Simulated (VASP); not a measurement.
# Driving VASP from ASE on As (grey arsenic)

Do ASE scripts that read As (grey arsenic) from different structure formats give one answer, and do several routes find one equilibrium volume? All runs use PBE. Left out of this account: 1 further run (fields: a reference on another mesh). The start is a cell from a database of measured crystal structures.

Main program and level: VASP 6.6.1; PBE; plane waves and PAW (As).

The database entry behind the starting cell differs from later determinations by our own check (old inner coordinate), so it need not match the best structure at ambient conditions.

### 1. The structure

Symmetry: R-3m, No. 166, trigonal system. Conventional cell: a = 3.762 Å, b = 3.762 Å, c = 10.542 Å, α = 90.00°, β = 90.00°, γ = 120.00°. Nearest to As lie 3 As at 2.51 Å.

### 2. Self-consistent run (PBE, through ASE)

A single point through ASE, with the structure read from a POSCAR.

File run.py:

```python
import numpy as np
from ase.calculators.vasp import Vasp
from ase.io import read
from ase.dft.bandgap import bandgap

atoms = read('structure.vasp')

calc = Vasp(
    xc='pbe',
    pp='PBE',
    prec='Accurate',
    encut=400,
    ediff=1e-06,
    nelm=100,
    ismear=-1,
    sigma=0.05,
    lreal=False,
    algo='Normal',
    nbands=11,
    lorbit=11,
    lwave=False,
    lcharg=False,
    kpar=2,
    isif=2,
    pp_version='64',
    setups={'As': ''},
    kpts=(12, 12, 12),
    gamma=True,
    txt='vasp.out',
)
atoms.calc = calc

print("energy (eV):", round(atoms.get_potential_energy(), 6))
print("Fermi level (eV):", round(calc.get_fermi_level(), 4))
print("forces (eV/A):")
print(np.round(atoms.get_forces(), 4))
print("stress (GPa, Voigt, tension positive):", np.round(atoms.get_stress() * 160.21766, 3))
gap, p1, p2 = bandgap(calc, direct=False)
print("gap on the mesh (eV):", round(gap, 4))
```

File structure.vasp:

```
As
1.0
    1.8807968987      1.0858785957      3.5140619945
   -1.8807968987      1.0858785957      3.5140619945
    0.0000000000     -2.1717571915      3.5140619945
As
2
Direct
    0.7740000000      0.7740000000      0.7740000000
    0.2260000000      0.2260000000      0.2260000000
```

Potentials, in the order of the species: As (PBE family, release 64).

Run with:

```console
export ASE_VASP_COMMAND="mpirun -np 2 vasp_std"
python run.py
```

Log:

```text
energy (eV): -9.310863
Fermi level (eV): 5.4969
forces (eV/A):
[[ 0.     0.    -0.497]
 [ 0.    -0.     0.497]]
stress (GPa, Voigt, tension positive): [-4.37  -4.37  -3.526  0.    -0.    -0.   ]
gap on the mesh (eV): 0.0
```

It took 28 s on 2 MPI ranks of Intel Xeon Platinum 8375C at 2.90GHz (Ice Lake), shared host; peak memory 0.34 GiB.

The logs omit lines about the potential files and the build; timing stands in the text.

ASE turned this into the INCAR:

```
ENCUT = 400.000000
SIGMA = 0.050000
EDIFF = 1.00e-06
ALGO = Normal
GGA = PE
PREC = Accurate
ISIF = 2
ISMEAR = -1
KPAR = 2
LORBIT = 11
NBANDS = 11
NELM = 100
LCHARG = .FALSE.
LWAVE = .FALSE.
LREAL = .FALSE.
```

ASE turned this into the KPOINTS:

```
KPOINTS created by Atomic Simulation Environment
0
Gamma
12 12 12
0 0 0
```

VASP's own log, vasp.out:

```text
[banner, memory and clock lines left out]
running    2 mpi-ranks, on    1 nodes
 distrk:  each k-point on    1 cores,    2 groups
 distr:  one band on    1 cores,    1 groups

 POSCAR found type information on POSCAR As
 POSCAR found :  1 types and       2 ions
 LDA part: xc-table for (Slater+PW92), standard interpolation
 POSCAR, INCAR and KPOINTS ok, starting setup
 FFT: planning ... GRIDC
 FFT: planning ... GRID_SOFT
 FFT: planning ... GRID
 WAVECAR not read
 entering main loop
       N       E                     dE             d eps       ncg     rms          rms(c)
DAV:   1     0.238538440595E+02    0.23854E+02   -0.36918E+03  4158   0.613E+02
DAV:   2    -0.805998634248E+01   -0.31914E+02   -0.30611E+02  5611   0.105E+02
DAV:   3    -0.932664402269E+01   -0.12667E+01   -0.12608E+01  5112   0.219E+01
DAV:   4    -0.933274699963E+01   -0.61030E-02   -0.61005E-02  4722   0.174E+00
DAV:   5    -0.933276358773E+01   -0.16588E-04   -0.16588E-04  4996   0.946E-02    0.342E+00
DAV:   6    -0.931797209156E+01    0.14791E-01   -0.78341E-03  4635   0.549E-01    0.206E+00
DAV:   7    -0.931153461004E+01    0.64375E-02   -0.15697E-02  4560   0.805E-01    0.874E-02
DAV:   8    -0.931163757266E+01   -0.10296E-03   -0.67060E-04  4749   0.162E-01    0.398E-02
DAV:   9    -0.931169145860E+01   -0.53886E-04   -0.87609E-05  4760   0.606E-02    0.139E-02
DAV:  10    -0.931169219954E+01   -0.74093E-06   -0.58262E-06  4907   0.144E-02
   1 F= -.93116922E+01 E0= -.93108628E+01  d E =-.165872E-02
```

From OUTCAR (step 2):

```text
ion  position               nearest neighbor table
   1  0.774  0.774  0.774-   2 2.51   2 2.51   2 2.51
   2  0.226  0.226  0.226-   1 2.51   1 2.51   1 2.51

  LATTYP: Found a trigonal (rhomboedric) cell.
 ALAT       =     4.1310000000
 COS(alpha) =     0.5854247172

 Subroutine GETGRP returns: Found 12 space group operations
 (whereof 12 operations were pure point group operations)

The static configuration has the point symmetry D_3d.

 Found    189 irreducible k-points:

   k-points           NKPTS =    189   k-points in BZ     NKDIM =    189   number of bands    NBANDS=     11

   dimension x,y,z NGX =    28 NGY =   28 NGZ =   28
   dimension x,y,z NGXF=    56 NGYF=   56 NGZF=   56

   ENCUT  =  400.0 eV  29.40 Ry    5.42 a.u.   6.74  6.74  6.74*2*pi/ulx,y,z

   NELECT =      10.0000    total number of electrons

 k-points in reciprocal lattice and weights: KPOINTS created by Atomic Simulation Env
   0.00000000  0.00000000  0.00000000       0.001
   0.08333333  0.00000000  0.00000000       0.003
   0.16666667 -0.00000000 -0.00000000       0.003
   0.25000000  0.00000000  0.00000000       0.003
   0.33333333 -0.00000000 -0.00000000       0.003
   0.41666667 -0.00000000 -0.00000000       0.003
   0.50000000  0.00000000  0.00000000       0.002
   0.08333333  0.08333333  0.00000000       0.003
   0.16666667  0.08333333  0.00000000       0.007
[...]
-0.41666667  0.50000000  0.41666667       0.003
   0.50000000  0.50000000  0.50000000       0.001

 average (electrostatic) potential at core
       1 -49.9318       2 -49.9318

 E-fermi :   5.4969

 k-point     1 :       0.0000    0.0000    0.0000
  band No.  band energies     occupation
      1      -9.6076      2.00000
      2      -0.3192      2.00000
      3       2.9896      2.00000
      4       3.4196      2.00000
      5       3.4196      2.00000
      6       7.0439      0.00000
      7       8.3601      0.00000
      8       8.3601      0.00000
      9      12.3457      0.00000
     10      12.3457      0.00000
    ...

 k-point     2 :       0.0833    0.0000    0.0000
  band No.  band energies     occupation
      1      -9.5145      2.00000
      2      -0.6537      2.00000
      3       3.0209      2.00000
      4       3.3456      2.00000
      5       3.3720      2.00000
      6       7.2529      0.00000
      7       8.1710      0.00000
      8       8.3048      0.00000
      9      11.6932      0.00000
     10      12.2070      0.00000
    ...

 k-point     3 :       0.1667   -0.0000   -0.0000
  band No.  band energies     occupation
      1      -9.2368      2.00000
      2      -1.5142      2.00000
      3       2.8458      2.00000
      4       3.1606      2.00000
      5       3.6012      2.00000
      6       7.2169      0.00000
      7       7.9217      0.00000
      8       8.0697      0.00000
      9      11.1352      0.00000
     10      11.9428      0.00000
    ...

  Total        1.1744128      1.1744128      0.9476449      0.0000000     -0.0000000      0.0000000
  in kB       43.6965865     43.6965865     35.2591936      0.0000000     -0.0000000      0.0000000
  external PRESSURE =      40.8841222 kB  Pullay stress =       0.0000000 kB

  energy-cutoff  :      400.00
  volume of cell :       43.06
      direct lattice vectors                 reciprocal lattice vectors
     1.880796899  1.085878596  3.514061995     0.265844760  0.153485544  0.094856987
    -1.880796899  1.085878596  3.514061995    -0.265844760  0.153485544  0.094856987
     0.000000000 -2.171757191  3.514061995     0.000000000 -0.306971087  0.094856987

 POSITION                                       TOTAL-FORCE (eV/Angst)
 -----------------------------------------------------------------------------------
      0.00000     -0.00000      8.15965         0.000000      0.000000     -0.496989
      0.00000     -0.00000      2.38253         0.000000     -0.000000      0.496989
 -----------------------------------------------------------------------------------
    total drift:                               -0.000000     -0.000000      0.000000

  FREE ENERGIE OF THE ION-ELECTRON SYSTEM (eV)
  ---------------------------------------------------
  free  energy   TOTEN  =        -9.3116921995 eV

  energy  without entropy=       -9.3100334839  energy(sigma->0) =       -9.31086284

 total charge
# of ion       s       p       d       tot
------------------------------------------
    1        1.301   1.363   0.050   2.714
    2        1.301   1.363   0.050   2.714
--------------------------------------------------
tot          2.602   2.727   0.100   5.429

[... 3 further parts left out ...]
```

At this level the cell is under a pressure of 4.1 GPa, so at these settings it is away from equilibrium.

This step gave:

```yaml
scf_cycles: 10
electrons: 10
bands: 11
irreducible_k_points: 189
symmetry_operations: 12
free_energy_toten: -9.312 eV
energy_at_zero_smearing: -9.311 eV
fermi_energy: 5.497 eV
pressure: 4.088 GPa
metallic: yes
```

Force by atom:

```tsv
atom	x (eV/Å)	y (eV/Å)	z (eV/Å)	size
As1	0.000	0.000	-0.497	0.497
As2	0.000	0.000	0.497	0.497
```

The pressure is 4.09 GPa and the largest force 0.497 eV/Å, so the cell is not at a minimum at these settings.

### 3. A single point (PBE, through ASE)

System of this step: As (grey arsenic). It takes space group R-3m (No. 166, trigonal). The conventional cell has a = 3.762 Å, b = 3.762 Å, c = 10.542 Å, α = 90.00°, β = 90.00°, γ = 120.00°. Nearest to As lie 3 As at 2.51 Å.

The single point through ASE, with the structure read from a CIF with its space group. The file expands to the conventional cell of 6 atoms, on a 6×6×2 mesh.

Changes to run.py since step 2:

```diff
@@ -5,3 +5,3 @@
 
-atoms = read('structure.vasp')
+atoms = read('As.cif')
 
@@ -18,3 +18,3 @@
     algo='Normal',
-    nbands=11,
+    nbands=21,
     lorbit=11,
@@ -26,3 +26,3 @@
     setups={'As': ''},
-    kpts=(12, 12, 12),
+    kpts=(6, 6, 2),
     gamma=True,
```

File As.cif:

```cif
data_As
_cell_length_a 3.76159380
_cell_length_b 3.76159380
_cell_length_c 10.54218598
_cell_angle_alpha 90.00000000
_cell_angle_beta 90.00000000
_cell_angle_gamma 120.00000000
_space_group_name_H-M_alt 'R-3m'
_space_group_name_Hall '-R 3 2"'
_space_group_IT_number 166
loop_
_space_group_symop_operation_xyz
'x,y,z'
'-x,-y,-z'
'-y,x-y,z'
'y,-x+y,-z'
'-x+y,-x,z'
'x-y,x,-z'
'y,x,-z'
'-y,-x,z'
'x-y,-y,-z'
'-x+y,y,z'
'-x,-x+y,-z'
'x,x-y,z'
'x+2/3,y+1/3,z+1/3'
'-x+2/3,-y+1/3,-z+1/3'
'-y+2/3,x-y+1/3,z+1/3'
'y+2/3,-x+y+1/3,-z+1/3'
'-x+y+2/3,-x+1/3,z+1/3'
'x-y+2/3,x+1/3,-z+1/3'
'y+2/3,x+1/3,-z+1/3'
'-y+2/3,-x+1/3,z+1/3'
'x-y+2/3,-y+1/3,-z+1/3'
'-x+y+2/3,y+1/3,z+1/3'
'-x+2/3,-x+y+1/3,-z+1/3'
'x+2/3,x-y+1/3,z+1/3'
'x+1/3,y+2/3,z+2/3'
'-x+1/3,-y+2/3,-z+2/3'
'-y+1/3,x-y+2/3,z+2/3'
'y+1/3,-x+y+2/3,-z+2/3'
'-x+y+1/3,-x+2/3,z+2/3'
'x-y+1/3,x+2/3,-z+2/3'
'y+1/3,x+2/3,-z+2/3'
'-y+1/3,-x+2/3,z+2/3'
'x-y+1/3,-y+2/3,-z+2/3'
'-x+y+1/3,y+2/3,z+2/3'
'-x+1/3,-x+y+2/3,-z+2/3'
'x+1/3,x-y+2/3,z+2/3'
loop_
_atom_site_label
_atom_site_type_symbol
_atom_site_symmetry_multiplicity
_atom_site_Wyckoff_symbol
_atom_site_fract_x
_atom_site_fract_y
_atom_site_fract_z
_atom_site_occupancy
As1 As 6 c 0.6666666667 0.3333333333 0.1073333333 1
```

Log:

```text
energy (eV): -28.029835
Fermi level (eV): 5.3249
forces (eV/A):
[[ 0.     -0.     -0.4125]
 [-0.      0.      0.4125]
 [ 0.      0.     -0.4125]
 [-0.     -0.      0.4125]
 [ 0.      0.     -0.4125]
 [ 0.      0.      0.4125]]
stress (GPa, Voigt, tension positive): [-4.224 -4.224 -3.61   0.     0.    -0.   ]
gap on the mesh (eV): 0.0
```

Elapsed: 21 s, on 2 MPI ranks; peak memory 0.38 GiB.

ASE turned this into the INCAR:

```
ENCUT = 400.000000
SIGMA = 0.050000
EDIFF = 1.00e-06
ALGO = Normal
GGA = PE
PREC = Accurate
ISIF = 2
ISMEAR = -1
KPAR = 2
LORBIT = 11
NBANDS = 21
NELM = 100
LCHARG = .FALSE.
LWAVE = .FALSE.
LREAL = .FALSE.
```

ASE turned this into the KPOINTS:

```
KPOINTS created by Atomic Simulation Environment
0
Gamma
6 6 2
0 0 0
```

VASP's own log, vasp.out:

```text
[banner, memory and clock lines left out]
running    2 mpi-ranks, on    1 nodes
 distrk:  each k-point on    1 cores,    2 groups
 distr:  one band on    1 cores,    1 groups

 POSCAR found type information on POSCAR As
 POSCAR found :  1 types and       6 ions
 LDA part: xc-table for (Slater+PW92), standard interpolation
 POSCAR, INCAR and KPOINTS ok, starting setup
 FFT: planning ... GRIDC
 FFT: planning ... GRID_SOFT
 FFT: planning ... GRID
 WAVECAR not read
 entering main loop
       N       E                     dE             d eps       ncg     rms          rms(c)
DAV:   1     0.107941783633E+03    0.10794E+03   -0.10377E+04   588   0.977E+02
DAV:   2    -0.195296666352E+02   -0.12747E+03   -0.12212E+03   800   0.166E+02
DAV:   3    -0.279442394032E+02   -0.84146E+01   -0.81873E+01   737   0.443E+01
DAV:   4    -0.280894525502E+02   -0.14521E+00   -0.14456E+00   770   0.577E+00
DAV:   5    -0.280911252700E+02   -0.16727E-02   -0.16721E-02   723   0.561E-01    0.592E+00
DAV:   6    -0.280509881284E+02    0.40137E-01   -0.19517E-02   736   0.810E-01    0.356E+00
DAV:   7    -0.280327108817E+02    0.18277E-01   -0.40439E-02   669   0.119E+00    0.143E-01
DAV:   8    -0.280331374667E+02   -0.42659E-03   -0.15957E-03   732   0.206E-01    0.534E-02
DAV:   9    -0.280332882127E+02   -0.15075E-03   -0.23415E-04   723   0.844E-02    0.141E-02
DAV:  10    -0.280332883364E+02   -0.12377E-06   -0.15621E-05   772   0.206E-02    0.726E-03
DAV:  11    -0.280332905824E+02   -0.22460E-05   -0.63316E-06   666   0.134E-02    0.210E-03
DAV:  12    -0.280332909649E+02   -0.38250E-06   -0.27513E-07   444   0.294E-03
   1 F= -.28033291E+02 E0= -.28029835E+02  d E =-.691112E-02
```

OUTCAR, selected parts (step 3):

```text
  LATTYP: Found a hexagonal cell.
 ALAT       =     3.7615938000
 C/A-ratio  =     2.8025848990

The static configuration has the point symmetry D_3d.

 Found     14 irreducible k-points:

   k-points           NKPTS =     14   k-points in BZ     NKDIM =     14   number of bands    NBANDS=     21

   dimension x,y,z NGX =    28 NGY =   28 NGZ =   70
   dimension x,y,z NGXF=    56 NGYF=   56 NGZF=  140

   ENCUT  =  400.0 eV  29.40 Ry    5.42 a.u.   6.13  6.13 17.19*2*pi/ulx,y,z

   NELECT =      30.0000    total number of electrons

 E-fermi :   5.3249

 k-point     1 :       0.0000    0.0000    0.0000
  band No.  band energies     occupation
    ...
     11       3.5801      2.00000
     12       3.5801      2.00000
     13       3.5801      2.00000
     14       4.6665      2.00000
     15       4.6665      2.00000
     16       6.7113      0.00000
     17       6.7113      0.00000
     18       6.7113      0.00000
     19       6.7113      0.00000
     20       7.0579      0.00000
    ...

 k-point     2 :       0.1667   -0.0000    0.0000
  band No.  band energies     occupation
    ...
     11       3.0064      2.00000
     12       3.3475      2.00000
     13       3.4610      2.00000
     14       4.2322      2.00000
     15       5.3211      1.03748
     16       6.5030      0.00000
     17       6.8364      0.00000
     18       7.3155      0.00000
     19       7.5476      0.00000
     20       7.5537      0.00000
    ...

  Total        3.4058522      3.4058522      2.9106945      0.0000000      0.0000000     -0.0000000
  in kB       42.2407172     42.2407172     36.0995770      0.0000000      0.0000000     -0.0000000
  external PRESSURE =      40.1936705 kB  Pullay stress =       0.0000000 kB

  energy-cutoff  :      400.00
  volume of cell :      129.18
      direct lattice vectors                 reciprocal lattice vectors
     3.761593800  0.000000000  0.000000000     0.265844760  0.153485544  0.000000000
    -1.880796900  3.257635790  0.000000000     0.000000000  0.306971087  0.000000000
     0.000000000  0.000000000 10.542185980     0.000000000  0.000000000  0.094856987

 POSITION                                       TOTAL-FORCE (eV/Angst)
 -----------------------------------------------------------------------------------
      1.88080      1.08588      1.13153         0.000000     -0.000000     -0.412454
     -0.00000      2.17176      9.41066        -0.000000      0.000000      0.412454
      0.00000      2.17176      4.64559         0.000000      0.000000     -0.412454
      3.76159      0.00000      2.38253        -0.000000     -0.000000      0.412454
     -1.88080      3.25764      8.15965         0.000000      0.000000     -0.412454
      1.88080      1.08588      5.89660         0.000000      0.000000      0.412454
 -----------------------------------------------------------------------------------
    total drift:                                0.000000      0.000000     -0.000000

  FREE ENERGIE OF THE ION-ELECTRON SYSTEM (eV)
  ---------------------------------------------------
  free  energy   TOTEN  =       -28.0332909649 eV

  energy  without entropy=      -28.0263798415  energy(sigma->0) =      -28.02983540

 total charge
# of ion       s       p       d       tot
------------------------------------------
    1        1.302   1.361   0.050   2.713
    2        1.302   1.361   0.050   2.713
    3        1.302   1.361   0.050   2.713
    4        1.302   1.361   0.050   2.713
    5        1.302   1.361   0.050   2.713
    6        1.302   1.361   0.050   2.713
--------------------------------------------------
tot          7.815   8.165   0.300  16.280

[... 1 part as in an earlier step ...]

[... 7 further parts left out ...]
```

The k-mesh is coarse for a metal. At this level the cell is under a pressure of 4.0 GPa, so at these settings it is away from equilibrium.

Numbers from this step:

* SCF cycles: 12
* electrons: 30
* bands: 21
* irreducible k-points: 14
* free energy (TOTEN): -28.03 eV
* energy at zero smearing: -28.03 eV
* Fermi energy: 5.325 eV
* pressure: 4.019 GPa

Force by atom:

```tsv
atom	x (eV/Å)	y (eV/Å)	z (eV/Å)	size
As1	0.000	0.000	-0.412	0.412
As2	0.000	0.000	0.412	0.412
As3	0.000	0.000	-0.412	0.412
As4	0.000	0.000	0.412	0.412
As5	0.000	0.000	-0.412	0.412
As6	0.000	0.000	0.412	0.412
```

The energy lies -16.21 meV an atom from the first script, since this cell and mesh sample the zone at other points.

(Continued in part 2 of 3.)

[Lines on the potential files, build, host, timing and source positions are cut from VASP's logs without a mark.]

[Logs are printed without paths, hosts, clocks, repeated set-up lines and the standing remarks that a program may print on its own settings, such as how far it seeks lower states.]

[Hosts, paths, dates, database ids (printed as entryN), source tags and the programs' standing remarks are cut or masked in the printed files.]

[A measured line is paired with the nearest computed mode of its activity, which favours agreement.]

[In band tables of VASP the shares of atoms and orbitals are scaled to a sum of 1 inside the atoms' spheres.]
